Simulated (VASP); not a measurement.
VASP runs on Ir2SrGe2 (space group I4/mmm) share one base input (PBEsol GGA, plane waves, VASP's PBE PAW potentials (set 64)) and change the settings named in each case.

**KPOINTS**
```
K-points
0
G
  7 7 7
```

**POSCAR**
```
Sr(GeIr)2
1
   -2.1021350000     2.1021350000     5.4007700000
    2.1021350000    -2.1021350000     5.4007700000
    2.1021350000     2.1021350000    -5.4007700000
Sr Ge Ir
1 2 2
Direct
  0.0000000000   0.0000000000   0.0000000000
  0.3687100000   0.3687100000   0.0000000000
  0.6312900000   0.6312900000   0.0000000000
  0.2500000000   0.7500000000   0.5000000000
  0.7500000000   0.2500000000   0.5000000000
```

### INCAR
```
SYSTEM = Sr(GeIr)2
PREC = Accurate
ENCUT = 300
EDIFF = 1E-6
NELM = 100
ALGO = Normal
LREAL = .FALSE.
LASPH = .TRUE.
ISMEAR = 0
SIGMA = 0.136
GGA = PS
LMAXMIX = 6
LWAVE = .FALSE.
LCHARG = .FALSE.
ISIF = 2
```

POTCAR, in this order: Sr_sv Ge_d Ir (PBE.64 set). Program: vasp_std.

```csv
change,E(σ→0) (eV/atom),pressure (GPa),largest force (eV/Å),−TS (eV)
base run,-6.9288,-3.06,0.152,-0.0150
"GGA removed, POTCAR Sr_sv Ge_d Ir (LDA.64 set)",-7.2689,-5.95,0.015,-0.0151
"GGA_COMPAT = .FALSE., LNONCOLLINEAR = .TRUE., LSORBIT = .TRUE., MAGMOM = 0.0 0.0 0.0 0.0 0.0 0.0 0.0 0.0 0.0 0.0 0.0 0.0 0.0 0.0 0.0, program vasp_ncl",-7.0870,-2.79,0.216,-0.0156
KPOINTS 6×6×6 Γ-centred mesh,-6.9294,-3.06,0.121,-0.0124
```
 Energies of different potentials or functionals have different zeros.  Unless said otherwise, spin-orbit coupling is left out, though it shifts the bands of the heavy elements here. At 300 eV the pressure can carry a Pulay error.

Left out are runs that ran out of time, are held back, or changed the cell or the kind of run, fixed moments of cells without a moment, rows past the twelfth, gaps on odd meshes, pressures of charged cells and columns that move by less than the noise.

The structure comes from a computed database's Ir2SrGe2 entry; how it stands against other phases isn't given here. The cell was not relaxed at this level, forces remain on its atoms.
